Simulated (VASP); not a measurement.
Consider the following.

```
AlNi3
1.0
    3.50179     0.00000     0.00000
    0.00000     3.50588     0.00000
    0.00000     0.00000     3.61969
Al Ni
1 3
Cartesian
  0.00000   0.00000   0.00000
  0.00000   1.75294   1.80985
  1.75090   0.00000   1.80985
  1.83201   1.75294   0.00000
```
Starting moments (μB, in the order of the record's atoms Al Ni Ni Ni): 0.0 0.5 0.5 0.5.

The numbers are results of PBE GGA, VASP's PBE PAW potentials (set 64) (plane waves; VASP 6.6.1), not measurements. Numerical set-up: 400 eV cut-off, 8×8×8 Γ-centred mesh, first-order Methfessel-Paxton smearing of 0.10 eV, potentials Al Ni.

Which forces act on the atoms, in eV/Å?

```json
[
 {"atom": "Al1", "Fx": "0.393", "Fy": "0.000", "Fz": "0.000"},
 {"atom": "Ni2", "Fx": "0.355", "Fy": "0.000", "Fz": "0.000"},
 {"atom": "Ni3", "Fx": "0.002", "Fy": "0.000", "Fz": "0.000"},
 {"atom": "Ni4", "Fx": "-0.751", "Fy": "0.000", "Fz": "0.000"}
]
```

Give the stress tensor in GPa (positive for a compressed cell).

```
5.12  0.00  0.00
0.00  5.19  0.00
0.00  0.00  1.94
```
The pressure is its mean diagonal, 4.09 GPa.

The compound is Ni3Al in the L1_2 structure. The cell was not relaxed at this level, atoms are displaced from their ideal sites.
